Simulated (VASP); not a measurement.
# CdGeAs2 with RPBE + D3(BJ): from relaxation to properties, part 2 of 4

What structure and properties does RPBE + D3(BJ) give CdGeAs2, and how near are they to the measured ones? Left out of this account: 1 further run (dielectric: a response that the mesh can't converge at so small a gap). The start is a computed cell from the Materials Project.

VASP 6.6.1; RPBE with D3(BJ); plane waves and PAW (Cd, As, Ge_d).

So far, gap on the k-mesh (eV): step 3 (relaxing cell and atoms (RPBE + D3(BJ))) 0.317. The relaxed cell has a = 5.821, c = 10.809 Å (conventional setting).

### Step 4. Second relaxation

The basis stayed that of the start cell while the cell moved. A rerun from the cell reached resets it; the error of the finite cutoff stays.

INCAR

```
SYSTEM = CdGeAs2
PREC = Accurate
ENCUT = 410
EDIFF = 1E-06
NELM = 100
ISMEAR = -1
SIGMA = 0.05
LREAL = .FALSE.
ALGO = Normal
GGA = RP
IVDW = 12
NBANDS = 44
LORBIT = 11
LWAVE = .FALSE.
LCHARG = .FALSE.
KPAR = 4
IBRION = 2
NSW = 60
ISIF = 3
EDIFFG = -0.01
```

POSCAR

```
CdGeAs2
1.0
   -2.9102556697      2.9102556697      5.4043501415
    2.9102556697     -2.9102556697      5.4043501415
    2.9102556697      2.9102556697     -5.4043501415
Cd As Ge
2 4 2
Direct
    0.5000000000      0.5000000000      0.0000000000
    0.2500000000      0.7500000000      0.5000000000
    0.0989998284      0.1250000000      0.4739998284
    0.3750000000      0.9010001716      0.0260001716
    0.6510001716      0.6250000000      0.5260001716
    0.8750000000      0.3489998284      0.9739998284
    0.7500000000      0.2500000000      0.5000000000
    0.0000000000      0.0000000000      0.0000000000
```

KPOINTS

```
Automatic mesh
0
Gamma
5 5 5
0 0 0
```

The projector-augmented-wave data sets are Cd, As and Ge_d (PBE family, release 64).

Run with:

```sh
$ mpirun -np 4 vasp_std
```

Log:

```text
[... set-up lines as in an earlier step ...]
 entering main loop
       N       E                     dE             d eps       ncg     rms          rms(c)
DAV:   1     0.653117229440E+03    0.65312E+03   -0.29622E+04  2044   0.246E+03
DAV:   2     0.744689172832E+02   -0.57865E+03   -0.56034E+03  1600   0.773E+02
DAV:   3    -0.215852265037E+02   -0.96054E+02   -0.94859E+02  1800   0.172E+02
DAV:   4    -0.268843600538E+02   -0.52991E+01   -0.52792E+01  1884   0.474E+01
DAV:   5    -0.269881207490E+02   -0.10376E+00   -0.10369E+00  1804   0.680E+00    0.108E+01
DAV:   6    -0.261869050689E+02    0.80122E+00   -0.16994E+00  1804   0.111E+01    0.820E+00
DAV:   7    -0.261111980263E+02    0.75707E-01   -0.10037E+00  1912   0.421E+00    0.277E+00
DAV:   8    -0.261158277071E+02   -0.46297E-02   -0.14246E-01  1700   0.317E+00    0.719E-01
DAV:   9    -0.261179277641E+02   -0.21001E-02   -0.19280E-02  1832   0.141E+00    0.197E-01
DAV:  10    -0.261183410492E+02   -0.41329E-03   -0.44076E-03  1804   0.526E-01    0.675E-02
DAV:  11    -0.261188123278E+02   -0.47128E-03   -0.17070E-03  1768   0.223E-01    0.693E-02
DAV:  12    -0.261187381098E+02    0.74218E-04   -0.37989E-04  1648   0.180E-01    0.230E-02
DAV:  13    -0.261187610547E+02   -0.22945E-04   -0.56366E-05  1712   0.486E-02    0.252E-02
DAV:  14    -0.261187547245E+02    0.63302E-05   -0.36514E-05  1704   0.584E-02    0.186E-03
DAV:  15    -0.261187551228E+02   -0.39833E-06   -0.50023E-06  1592   0.102E-02
   1 F= -.38331408E+02 E0= -.38331269E+02  d E =-.383314E+02
 curvature:   0.00 expect dE= 0.000E+00 dE for cont linesearch  0.000E+00
 trial: gam= 0.00000 g(F)=  0.823E-06 g(S)=  0.479E-03 ort = 0.000E+00 (trialstep = 0.100E+01)
 search vector abs. value=  0.480E-03
 bond charge predicted
       N       E                     dE             d eps       ncg     rms          rms(c)
DAV:   1    -0.260840793789E+02    0.34675E-01   -0.96739E-02  1908   0.335E+00    0.497E-01
DAV:   2    -0.260798001785E+02    0.42792E-02   -0.10200E-02  1864   0.120E+00    0.204E-01
DAV:   3    -0.260790334481E+02    0.76673E-03   -0.15329E-03  1880   0.364E-01    0.148E-01
DAV:   4    -0.260788860115E+02    0.14744E-03   -0.34767E-04  1836   0.145E-01    0.375E-02
DAV:   5    -0.260788711511E+02    0.14860E-04   -0.91087E-05  1852   0.988E-02    0.152E-02
DAV:   6    -0.260788738038E+02   -0.26528E-05   -0.18232E-05  1844   0.279E-02    0.601E-03
DAV:   7    -0.260788732240E+02    0.57981E-06   -0.18584E-06   952   0.127E-02
   2 F= -.38331577E+02 E0= -.38331455E+02  d E =-.169102E-03
 trial-energy change:   -0.000169  1 .order   -0.000121   -0.000480    0.000238
 step:   0.7451(harm=  0.6689)  dis= 0.00007  next Energy=   -38.331606 (dE=-0.199E-03)
 bond charge predicted
       N       E                     dE             d eps       ncg     rms          rms(c)
DAV:   1    -0.260894713620E+02   -0.10598E-01   -0.62780E-03  1920   0.855E-01    0.130E-01
DAV:   2    -0.260891945100E+02    0.27685E-03   -0.66933E-04  1864   0.308E-01    0.515E-02
DAV:   3    -0.260891418779E+02    0.52632E-04   -0.10090E-04  1880   0.930E-02    0.375E-02
DAV:   4    -0.260891245867E+02    0.17291E-04   -0.22466E-05  1836   0.367E-02    0.944E-03
DAV:   5    -0.260891237899E+02    0.79675E-06   -0.56483E-06  1432   0.247E-02
   3 F= -.38331601E+02 E0= -.38331475E+02  d E =-.193423E-03
 curvature:  -0.32 expect dE=-0.997E-05 dE for cont linesearch -0.360E-05
 trial: gam=-0.08826 g(F)=  0.292E-07 g(S)=  0.314E-04 ort = 0.738E-04 (trialstep = 0.949E+00)
 search vector abs. value=  0.222E-04
 reached required accuracy - stopping structural energy minimisation
```

The job ended after 2.5 min (4 MPI ranks of Intel Xeon Platinum 8488C (Sapphire Rapids), shared host; peak memory 1.6 GiB).

Parts of OUTCAR (step 4):

```text
  LATTYP: Found a body centered tetragonal cell.
 ALAT       =     5.8205113394
 C/A-ratio  =     1.8570018427

 Found     18 irreducible k-points:

   ENCUT  =  410.0 eV  30.13 Ry    5.49 a.u.  11.22 11.22 11.22*2*pi/ulx,y,z

   NELECT =      72.0000    total number of electrons

 Edisp (eV)  -12.25270

 E-fermi :   4.3166

 k-point     1 :       0.0000    0.0000    0.0000
  band No.  band energies     occupation
    ...
     32       1.4741      2.00000
     33       1.4741      2.00000
     34       3.8272      1.99989
     35       3.8272      1.99989
     36       4.1515      1.92897
     37       4.4807      0.07232
     38       5.1552      0.00000
     39       5.6460      0.00000
     40       7.0619      0.00000
     41       7.0619      0.00000
    ...

 k-point     2 :       0.2000   -0.0000    0.0000
  band No.  band energies     occupation
    ...
     32       1.5038      2.00000
     33       1.7467      2.00000
     34       2.2712      2.00000
     35       3.3219      2.00000
     36       3.8339      1.99987
     37       5.6656      0.00000
     38       5.8153      0.00000
     39       6.2885      0.00000
     40       6.7559      0.00000
     41       7.1076      0.00000
    ...

 Edisp (eV)  -12.24248

  Total       0.00852     0.00852    -0.07120     0.00000     0.00000     0.00000
  in kB       0.07474     0.07474    -0.62440     0.00000     0.00000     0.00000
  external pressure =       -0.16 kB  Pullay stress =        0.00 kB

  energy-cutoff  :      410.00
  volume of cell :      182.70
      direct lattice vectors                 reciprocal lattice vectors
    -2.908461799  2.908461799  5.399386617     0.000000000  0.171912177  0.092603111
     2.908461799 -2.908461799  5.399386617     0.171912177  0.000000000  0.092603111
     2.908461799  2.908461799 -5.399386617     0.171912177  0.171912177  0.000000000

 POSITION                                       TOTAL-FORCE (eV/Angst)
 -----------------------------------------------------------------------------------
      0.00000      0.00000      5.39939         0.000000      0.000000     -0.000000
      2.90846      0.00000      2.69969        -0.000000      0.000000     -0.000000
      1.45423      1.30292     -1.34985         0.000000     -0.000389     -0.000000
      1.60555     -1.45423      6.74923         0.000389      0.000000      0.000000
      1.45423      1.60555      4.04954         0.000000      0.000389      0.000000
      1.30292      4.36269      1.34985        -0.000389      0.000000     -0.000000
      0.00000      2.90846      2.69969        -0.000000      0.000000      0.000000
     -0.00000      0.00000      0.00000        -0.000000      0.000000     -0.000000
 -----------------------------------------------------------------------------------
    total drift:                               -0.000003     -0.000003      0.000002

  FREE ENERGIE OF THE ION-ELECTRON SYSTEM (eV)
  ---------------------------------------------------
  free  energy   TOTEN  =       -38.3316012866 eV

  energy  without entropy=      -38.3313484234  energy(sigma->0) =      -38.33147486

 total charge
# of ion       s       p       d       tot
------------------------------------------
    1        0.508   0.421   9.512  10.441
    2        0.508   0.421   9.512  10.441
    3        1.217   1.607   0.040   2.864
    4        1.217   1.607   0.040   2.864
    5        1.217   1.607   0.040   2.864
    6        1.217   1.607   0.040   2.864
    7        1.122   1.251  10.083  12.456
    8        1.122   1.251  10.083  12.456
--------------------------------------------------
tot          8.128   9.774  39.349  57.251

[... 5 parts as in an earlier step ...]

[... 7 further parts left out ...]
```

CONTCAR:

```
CdGeAs2
   1.00000000000000
    -2.9084617992871706    2.9084617992871706    5.3993866172940965
     2.9084617992871706   -2.9084617992871706    5.3993866172940965
     2.9084617992871706    2.9084617992871706   -5.3993866172940965
  Cd              As              Ge
     2     4     2
Direct
     0.5000000000000000    0.5000000000000000    0.0000000000000000
     0.2500000000000000    0.7500000000000000    0.5000000000000000
     0.0989870786489557    0.1250000000000000    0.4739870786489557
     0.3750000000000000    0.9010129213510444    0.0260129213510443
     0.6510129213510444    0.6250000000000000    0.5260129213510444
     0.8750000000000000    0.3489870786489557    0.9739870786489556
     0.7500000000000000    0.2500000000000000    0.5000000000000000
     0.0000000000000000    0.0000000000000000    0.0000000000000000
```

Little changed from the start: no atom moved by 0.005 Å and no cell edge by 0.1 %.

This step gave:

- free energy (TOTEN): -38.33 eV
- energy at zero smearing: -38.33 eV
- Fermi energy: 4.317 eV
- pressure: -0.01583 GPa
- SCF cycles over all ionic steps: 27
- gap on the k-mesh: 0.3292 eV
- least direct gap on the k-mesh: 0.3292 eV

It ends with forces under 0.001 eV/Å and a pressure of -0.02 GPa.

### Step 5. Single point with fields (RPBE + D3(BJ))

The relaxed cell gets a fresh self-consistent run, on a basis set for its own volume, to fix the density and to check the remaining stress.

Changes to INCAR since step 4:

```diff
@@ -14,7 +14,5 @@
 LWAVE = .FALSE.
-LCHARG = .FALSE.
-KPAR = 4
-IBRION = 2
-NSW = 60
-ISIF = 3
-EDIFFG = -0.01
+LCHARG = .TRUE.
+ISIF = 2
+LELF = .TRUE.
+LVHAR = .TRUE.
```

POSCAR

```
CdGeAs2
1.0
   -2.9084617993      2.9084617993      5.3993866173
    2.9084617993     -2.9084617993      5.3993866173
    2.9084617993      2.9084617993     -5.3993866173
Cd As Ge
2 4 2
Direct
    0.5000000000      0.5000000000      0.0000000000
    0.2500000000      0.7500000000      0.5000000000
    0.0989870786      0.1250000000      0.4739870786
    0.3750000000      0.9010129214      0.0260129214
    0.6510129214      0.6250000000      0.5260129214
    0.8750000000      0.3489870786      0.9739870786
    0.7500000000      0.2500000000      0.5000000000
    0.0000000000      0.0000000000      0.0000000000
```

KPOINTS is that of step 4.

Run with:

```sh
$ mpirun -np 4 vasp_std
```

Log:

```text
[banner, memory and clock lines left out]
running    4 mpi-ranks, on    1 nodes
 distrk:  each k-point on    4 cores,    1 groups
 distr:  one band on    1 cores,    4 groups

 POSCAR found type information on POSCAR CdAsGe
 POSCAR found :  3 types and       8 ions
 [... a notice as in an earlier step ...]

 LDA part: xc-table for (Slater+PW92), standard interpolation
 POSCAR, INCAR and KPOINTS ok, starting setup
 FFT: planning ... GRIDC
 FFT: planning ... GRID_SOFT
 FFT: planning ... GRID
 WAVECAR not read
 entering main loop
       N       E                     dE             d eps       ncg     rms          rms(c)
DAV:   1     0.661782509837E+03    0.66178E+03   -0.29423E+04  2024   0.245E+03
DAV:   2     0.755818779864E+02   -0.58620E+03   -0.56750E+03  1600   0.749E+02
DAV:   3    -0.211298592365E+02   -0.96712E+02   -0.95200E+02  1736   0.172E+02
DAV:   4    -0.268509166726E+02   -0.57211E+01   -0.56921E+01  1928   0.487E+01
DAV:   5    -0.269606859417E+02   -0.10977E+00   -0.10969E+00  1812   0.696E+00    0.108E+01
DAV:   6    -0.261569431185E+02    0.80374E+00   -0.17038E+00  1840   0.111E+01    0.822E+00
DAV:   7    -0.260805659367E+02    0.76377E-01   -0.10067E+00  1892   0.421E+00    0.278E+00
DAV:   8    -0.260852432212E+02   -0.46773E-02   -0.14395E-01  1724   0.318E+00    0.724E-01
DAV:   9    -0.260872358513E+02   -0.19926E-02   -0.19375E-02  1824   0.141E+00    0.201E-01
DAV:  10    -0.260876840746E+02   -0.44822E-03   -0.44243E-03  1832   0.520E-01    0.673E-02
DAV:  11    -0.260881499166E+02   -0.46584E-03   -0.16962E-03  1744   0.224E-01    0.713E-02
DAV:  12    -0.260880754217E+02    0.74495E-04   -0.38326E-04  1660   0.182E-01    0.232E-02
DAV:  13    -0.260880977887E+02   -0.22367E-04   -0.56477E-05  1720   0.472E-02    0.257E-02
DAV:  14    -0.260880919559E+02    0.58328E-05   -0.32965E-05  1748   0.551E-02    0.169E-03
DAV:  15    -0.260880923588E+02   -0.40294E-06   -0.43179E-06  1556   0.953E-03
   1 F= -.38330570E+02 E0= -.38330443E+02  d E =-.252868E-03
```

Run time: 93 s. Hardware: 4 MPI ranks; peak memory 0.81 GiB.

From OUTCAR (step 5):

```text
  LATTYP: Found a body centered tetragonal cell.
 ALAT       =     5.8169235986
 C/A-ratio  =     1.8564406170

 Found     18 irreducible k-points:

   ENCUT  =  410.0 eV  30.13 Ry    5.49 a.u.  11.21 11.21 11.21*2*pi/ulx,y,z

   NELECT =      72.0000    total number of electrons

 E-fermi :   4.3166

 k-point     1 :       0.0000    0.0000    0.0000
  band No.  band energies     occupation
    ...
     32       1.4741      2.00000
     33       1.4741      2.00000
     34       3.8272      1.99989
     35       3.8272      1.99989
     36       4.1515      1.92897
     37       4.4807      0.07232
     38       5.1553      0.00000
     39       5.6459      0.00000
     40       7.0619      0.00000
     41       7.0619      0.00000
    ...

 k-point     2 :       0.2000    0.0000   -0.0000
  band No.  band energies     occupation
    ...
     32       1.5038      2.00000
     33       1.7466      2.00000
     34       2.2711      2.00000
     35       3.3218      2.00000
     36       3.8339      1.99987
     37       5.6656      0.00000
     38       5.8153      0.00000
     39       6.2885      0.00000
     40       6.7559      0.00000
     41       7.1076      0.00000
    ...

 Edisp (eV)  -12.24248

  Total       0.04604     0.04604    -0.03341     0.00000     0.00000     0.00000
  in kB       0.40379     0.40379    -0.29303     0.00000     0.00000     0.00000
  external pressure =        0.17 kB  Pullay stress =        0.00 kB

 POSITION                                       TOTAL-FORCE (eV/Angst)
 -----------------------------------------------------------------------------------
      0.00000      0.00000      5.39939         0.000000      0.000000      0.000000
      2.90846     -0.00000      2.69969         0.000000      0.000000     -0.000000
      1.45423      1.30292     -1.34985        -0.000000     -0.000622      0.000000
      1.60555     -1.45423      6.74923         0.000622      0.000000     -0.000000
      1.45423      1.60555      4.04954         0.000000      0.000622     -0.000000
      1.30292      4.36269      1.34985        -0.000622      0.000000      0.000000
     -0.00000      2.90846      2.69969         0.000000      0.000000     -0.000000
      0.00000      0.00000      0.00000        -0.000000      0.000000      0.000000
 -----------------------------------------------------------------------------------
    total drift:                               -0.000003     -0.000003      0.000002

  FREE ENERGIE OF THE ION-ELECTRON SYSTEM (eV)
  ---------------------------------------------------
  free  energy   TOTEN  =       -38.3305698553 eV

  energy  without entropy=      -38.3303169877  energy(sigma->0) =      -38.33044342

[... 6 parts as in an earlier step ...]

[... 7 further parts left out ...]
```

Numbers from this step:

| Quantity | Value |
| --- | --- |
| SCF cycles | 15 |
| pressure | 0.01715 GPa |

Valence electrons inside each PAW sphere by angular momentum. Sphere charges, by row:

```
atom  s (e)  p (e)  d (e)  tot (e)
 Cd1  0.508  0.421  9.512    10.44
 Cd2  0.508  0.421  9.512    10.44
 As3  1.217  1.607   0.04    2.864
 As4  1.217  1.607   0.04    2.864
 As5  1.217  1.607   0.04    2.864
 As6  1.217  1.607   0.04    2.864
 Ge7  1.122  1.251  10.08    12.46
 Ge8  1.122  1.251  10.08    12.46
```

Electrostatic potential energy in the ac plane of the conventional cell at fractional y = 0.000, with atoms of Cd and Ge within 0.2 Å of it. With pseudopotentials it is smooth inside the atoms' cores, unlike the true potential.

Values in eV, 24 rows by 16 columns, each cell a mean:
```
-47 -42 -19  -2   1   2   3   3   3   3   3   2   0  -9 -33 -46
-29 -19  -6  -1   0   1   2   3   3   2   2   1   0  -3 -12 -26
 -3  -2  -1  -1  -1   0   1   1   1   1   0   0  -1  -1  -1  -3
  2   2   1   0  -1  -1  -3  -8  -9  -5  -2  -1   0   1   1   2
  3   3   2   1   0  -5 -21 -37 -40 -29 -10  -2   1   2   3   3
  3   3   3   2  -1 -11 -37 -47 -47 -44 -23  -3   1   2   3   3
  3   3   3   2   0  -9 -34 -46 -47 -42 -19  -3   1   2   3   3
  3   3   2   2   0  -3 -12 -26 -29 -19  -6  -1   1   2   3   3
  1   1   1   1   1   0  -1  -2  -3  -2   0   1   1   1   1   1
 -7  -5  -1   1   1   2   2   2   2   2   2   2   1   0  -3  -7
-14 -12  -8  -1   2   2   3   3   3   3   3   2   0  -4 -11 -13
-16 -14 -11  -3   2   3   3   3   3   3   3   2   0  -8 -13 -15
-15 -14 -10  -3   2   3   3   3   3   3   3   2   0  -7 -13 -15
-12 -10  -5   0   2   2   3   3   3   3   3   2   1  -3  -8 -11
 -3  -2   0   1   2   2   1   1   1   1   2   2   2   1  -1  -3
  2   2   2   2   1   0  -3  -6  -7  -5  -1   1   2   2   2   2
  3   3   3   2   0  -5 -11 -13 -14 -12  -8  -1   2   3   3   3
  3   3   3   2  -1  -8 -13 -15 -16 -15 -11  -3   2   3   3   3
  3   3   3   2   0  -7 -13 -15 -15 -14 -10  -3   2   3   3   3
  3   3   2   2   1  -3  -8 -12 -12 -10  -5   0   2   2   3   3
  1   1   1   1   1   1  -1  -3  -3  -2   0   1   1   1   1   1
 -9  -5  -2   0   1   2   2   2   2   2   2   1   1  -1  -3  -8
-40 -29 -10  -1   1   2   3   3   3   3   3   2   0  -5 -21 -37
-47 -44 -23  -3   1   2   3   3   3   3   3   2  -1 -11 -37 -47
```
Columns run along a (5.8 Å; values clipped at the 3rd and 97th percentile), rows up along c (10.8 Å), edges of the conventional cell, whose origin can differ from the input's. Atoms in or near the plane, at fractional coordinates: Cd at (0.00, 0.50), Cd at (0.50, 0.25), Ge at (0.50, 0.75), Ge at (0.00, 0.00).

ELF in the ac plane of the conventional cell at fractional y = 0.000, with atoms of Cd and Ge within 0.2 Å of it. It is the smooth field of the valence electrons, not physical close to the nuclei.

Values, 24 rows by 16 columns, each cell a mean:
```
0.19 0.33 0.48 0.49 0.34 0.18 0.09 0.04 0.03 0.06 0.13 0.26 0.44 0.48 0.42 0.22
0.39 0.47 0.56 0.59 0.47 0.34 0.21 0.11 0.09 0.15 0.27 0.40 0.55 0.59 0.51 0.42
0.38 0.46 0.55 0.56 0.52 0.48 0.39 0.28 0.26 0.34 0.44 0.50 0.54 0.56 0.50 0.40
0.17 0.25 0.38 0.47 0.56 0.60 0.53 0.44 0.42 0.49 0.58 0.58 0.50 0.42 0.31 0.20
0.05 0.11 0.21 0.36 0.52 0.56 0.49 0.36 0.32 0.44 0.53 0.56 0.43 0.28 0.15 0.07
0.02 0.04 0.09 0.20 0.39 0.45 0.37 0.18 0.18 0.27 0.45 0.44 0.28 0.14 0.06 0.03
0.02 0.03 0.05 0.13 0.30 0.41 0.39 0.21 0.20 0.31 0.43 0.38 0.20 0.08 0.04 0.02
0.07 0.09 0.14 0.21 0.34 0.44 0.45 0.41 0.39 0.44 0.46 0.41 0.27 0.17 0.11 0.07
0.16 0.19 0.28 0.38 0.43 0.45 0.43 0.38 0.37 0.41 0.45 0.45 0.41 0.32 0.22 0.17
0.24 0.22 0.26 0.39 0.47 0.41 0.28 0.19 0.17 0.23 0.35 0.46 0.44 0.31 0.23 0.23
0.14 0.22 0.24 0.27 0.35 0.30 0.16 0.07 0.05 0.11 0.23 0.34 0.31 0.23 0.24 0.17
0.02 0.08 0.24 0.21 0.21 0.15 0.07 0.03 0.02 0.04 0.10 0.18 0.21 0.24 0.17 0.02
0.03 0.12 0.25 0.20 0.17 0.10 0.04 0.02 0.02 0.03 0.07 0.13 0.19 0.23 0.20 0.05
0.21 0.24 0.23 0.23 0.22 0.16 0.10 0.07 0.07 0.08 0.12 0.19 0.22 0.21 0.25 0.23
0.21 0.20 0.23 0.28 0.30 0.24 0.18 0.16 0.16 0.17 0.21 0.28 0.29 0.24 0.20 0.20
0.12 0.14 0.18 0.25 0.27 0.23 0.22 0.23 0.24 0.22 0.22 0.26 0.27 0.22 0.15 0.13
0.04 0.05 0.09 0.16 0.21 0.22 0.24 0.17 0.14 0.22 0.24 0.21 0.19 0.12 0.07 0.04
0.02 0.03 0.07 0.13 0.19 0.24 0.17 0.02 0.02 0.08 0.25 0.20 0.17 0.10 0.04 0.02
0.03 0.07 0.15 0.23 0.23 0.23 0.20 0.05 0.03 0.12 0.24 0.22 0.26 0.20 0.10 0.04
0.09 0.15 0.29 0.40 0.36 0.24 0.24 0.23 0.22 0.24 0.24 0.31 0.41 0.35 0.21 0.11
0.26 0.31 0.39 0.46 0.46 0.34 0.23 0.20 0.21 0.21 0.28 0.41 0.48 0.43 0.34 0.27
0.41 0.44 0.47 0.43 0.35 0.27 0.19 0.13 0.12 0.15 0.23 0.32 0.40 0.46 0.46 0.42
0.32 0.41 0.45 0.39 0.22 0.12 0.07 0.04 0.04 0.05 0.09 0.16 0.32 0.43 0.44 0.35
0.19 0.26 0.43 0.39 0.21 0.09 0.04 0.02 0.02 0.02 0.05 0.13 0.32 0.41 0.36 0.17
```
Columns run along a (5.8 Å), rows up along c (10.8 Å), edges of the conventional cell, whose origin can differ from the input's. Atoms in or near the plane, at fractional coordinates: Cd at (0.00, 0.50), Cd at (0.50, 0.25), Ge at (0.50, 0.75), Ge at (0.00, 0.00).

Valence density in the ac plane of the conventional cell at fractional y = 0.000, with atoms of Cd and Ge within 0.2 Å of it. It is the smooth field of the valence electrons, not physical close to the nuclei.

Ten steps, logarithmic in the rise over the least value, from '0' (0 e/Å³) to '9' (15 e/Å³), each cell a mean:
```
9742100000001268
5422110000011235
1111111111111111
0011122222211110
0001124675321000
0000126998421000
0000126897310000
0000123554211000
0011111111111100
3211110000111122
6531100000001246
8742000000001368
8641000000001357
5421000000001135
2111000000001111
0000112232110000
0000124665310000
0000136887420000
0000135786421000
0001123554211000
1111111121111111
2211100000011122
7521000000001246
9841000000001269
```
Columns run along a (5.8 Å), rows up along c (10.8 Å), edges of the conventional cell, whose origin can differ from the input's. Atoms in or near the plane, at fractional coordinates: Cd at (0.00, 0.50), Cd at (0.50, 0.25), Ge at (0.50, 0.75), Ge at (0.00, 0.00).

In this run the pressure is 0.02 GPa, small enough to go on.

[end of part 2 of 4]

[Lines on the potential files, build, host, timing and source positions are cut from VASP's logs without a mark.]

[Logs are printed without paths, hosts, clocks, repeated set-up lines and the standing remarks that a program may print on its own settings, such as how far it seeks lower states.]

[Hosts, paths, dates, database ids (printed as entryN), source tags and the programs' standing remarks are cut or masked in the printed files.]

[A measured line is paired with the nearest computed mode of its activity, which favours agreement.]

[In band tables of VASP the shares of atoms and orbitals are scaled to a sum of 1 inside the atoms' spheres.]
